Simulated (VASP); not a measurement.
Level of theory: PBE GGA, VASP's PBE PAW potentials (set 64) (plane waves; VASP).

VASP ran on this input.

KPOINTS:
```
Automatic mesh
0
Gamma
8 8 1
0 0 0
```

### INCAR
```
! general
SYSTEM   =  ZrS2
PREC     =  Accurate
ENCUT    =  300   ! plane-wave cut-off (eV)
LREAL    =  .FALSE.   ! projection in real space or not
LASPH    =  .TRUE.   ! aspherical one-centre terms

! electronic loop
EDIFF    =  1E-6   ! SCF stop (eV)
NELM     =  100
ALGO     =  Normal   ! blocked Davidson
LMAXMIX  =  4   ! l cut-off of mixed one-centre charges

! smearing
ISMEAR   =  0
SIGMA    =  0.272   ! width (eV)

! functional
GGA      =  PE

! ions
ISIF     =  2

! output
LWAVE    =  .FALSE.
LCHARG   =  .FALSE.
```

**POSCAR**
```
ZrS2
33.8946640
  0.1094727182   0.0000000000   0.0000000000
 -0.0547363738   0.0948061618   0.0000000000
  0.0000000000   0.0000000000   0.5000000000
Zr S
1 2
Direct
  0.0000000000   0.0000000000   0.5000000000
  0.3333330000   0.6666670000   0.5869560000
  0.6666670000   0.3333330000   0.4130440000
```

POTCAR, in this order: Zr_sv S (PBE.64 set). Program: vasp_std.

Output

OUTCAR:
```
 ion  position               nearest neighbor table
   1  0.000  0.000  0.500-   2 2.60   3 2.60   3 2.60   2 2.60   3 2.60   2 2.60
   2  0.333  0.667  0.587-   1 2.60   1 2.60   1 2.60
   3  0.667  0.333  0.413-   1 2.60   1 2.60   1 2.60
  LATTYP: Found a hexagonal cell.
 ALAT       =     3.7105410000
 C/A-ratio  =     4.5673479959
 Subroutine PRICEL returns:
 Original cell was already a primitive cell.
 Subroutine GETGRP returns: Found 12 space group operations
The static configuration has the point symmetry D_3d.
The dynamic configuration has the point symmetry D_3d.
 Subroutine INISYM returns: Found 12 space group operations
 Subroutine IBZKPT returns following result:
 Found     10 irreducible k-points:

 Following reciprocal coordinates:
            Coordinates               Weight
  0.000000  0.000000  0.000000      1.000000
  0.125000  0.000000  0.000000      6.000000
  0.250000  0.000000  0.000000      6.000000
  0.375000 -0.000000  0.000000      6.000000
  0.500000  0.000000  0.000000      3.000000
  0.125000  0.125000  0.000000      6.000000
  0.250000  0.125000  0.000000     12.000000
...
```

**OSZICAR**
```
       N       E                     dE             d eps       ncg     rms          rms(c)
DAV:   1     0.118588010198E+03    0.11859E+03   -0.91263E+03   440   0.798E+02
DAV:   2    -0.110861826036E+02   -0.12967E+03   -0.12879E+03   440   0.215E+02
DAV:   3    -0.235016587429E+02   -0.12415E+02   -0.12401E+02   608   0.593E+01
DAV:   4    -0.236995865295E+02   -0.19793E+00   -0.19790E+00   432   0.787E+00
DAV:   5    -0.237083451953E+02   -0.87587E-02   -0.87585E-02   552   0.121E+00    0.152E+01
DAV:   6    -0.214662625850E+02    0.22421E+01   -0.96148E+00   384   0.166E+01    0.783E+00
DAV:   7    -0.214076727736E+02    0.58590E-01   -0.67055E-01   488   0.484E+00    0.318E+00
DAV:   8    -0.214098325506E+02   -0.21598E-02   -0.81322E-02   432   0.183E+00    0.643E-01
DAV:   9    -0.214091480516E+02    0.68450E-03   -0.82963E-03   504   0.635E-01    0.422E-01
DAV:  10    -0.214086857785E+02    0.46227E-03   -0.18832E-03   496   0.293E-01    0.149E-01
DAV:  11    -0.214084805081E+02    0.20527E-03   -0.24016E-04   440   0.838E-02    0.558E-02
DAV:  12    -0.214083535772E+02    0.12693E-03   -0.25137E-04   440   0.674E-02    0.517E-02
DAV:  13    -0.214084614464E+02   -0.10787E-03   -0.45772E-05   440   0.366E-02    0.287E-02
DAV:  14    -0.214084975742E+02   -0.36128E-04   -0.73623E-05   416   0.311E-02    0.389E-02
DAV:  15    -0.214085402392E+02   -0.42665E-04   -0.50228E-06   480   0.106E-02    0.118E-02
DAV:  16    -0.214085811370E+02   -0.40898E-04   -0.10327E-05   400   0.116E-02    0.103E-02
DAV:  17    -0.214086121719E+02   -0.31035E-04   -0.13202E-06   328   0.466E-03    0.841E-03
DAV:  18    -0.214086558259E+02   -0.43654E-04   -0.39313E-06   352   0.715E-03    0.292E-03
DAV:  19    -0.214086653708E+02   -0.95449E-05   -0.55261E-07   344   0.251E-03    0.508E-04
DAV:  20    -0.214086695390E+02   -0.41682E-05   -0.29124E-07   312   0.159E-03    0.104E-03
DAV:  21    -0.214086703585E+02   -0.81946E-06   -0.48481E-08   288   0.779E-04
   1 F= -.21408670E+02 E0= -.21408599E+02  d E =-.142803E-03
```

**OUTCAR**
```
------------------------ aborting loop because EDIFF is reached ----------------------------------------
  FORCE on cell =-STRESS in cart. coord.  units (eV):
  Direction    XX          YY          ZZ          XY          YZ          ZX
  --------------------------------------------------------------------------------------
  Total       -1.2419648     -1.2419650     -1.3046915      0.0000002      0.0000000      0.0000000
  in kB       -9.8472146     -9.8472160    -10.3445579      0.0000015      0.0000000      0.0000000
  external PRESSURE =     -10.0129962 kB  Pullay stress =       0.0000000 kB
  volume of cell :      202.07
      direct lattice vectors                 reciprocal lattice vectors
     3.710541000  0.000000000  0.000000000     0.269502480  0.155597360  0.000000000
    -1.855271000  3.213423000  0.000000000     0.000000000  0.311194636  0.000000000
     0.000000000  0.000000000 16.947332000     0.000000000  0.000000000  0.059006338
 POSITION                                       TOTAL-FORCE (eV/Angst)
 -----------------------------------------------------------------------------------
      0.00000      0.00000      8.47367         0.000000      0.000000      0.000000
     -0.00000      2.14228      9.94734         0.000000      0.000000     -0.367375
      1.85527      1.07114      6.99999        -0.000000      0.000000      0.367375
 -----------------------------------------------------------------------------------
    total drift:                                0.000000      0.000000      0.000000
  FREE ENERGIE OF THE ION-ELECTRON SYSTEM (eV)
  ---------------------------------------------------
  free  energy   TOTEN  =       -21.4086703585 eV

  energy  without entropy=      -21.4085275554  energy(sigma->0) =      -21.40859896
```
(Selected blocks of OUTCAR.)

At this cut-off the stress carries a Pulay error, which pulls relaxed volumes low. The cell holds a wide vacuum, so values per volume refer to the whole cell.

The cell is a sheet with vacuum, built from a generated structure.
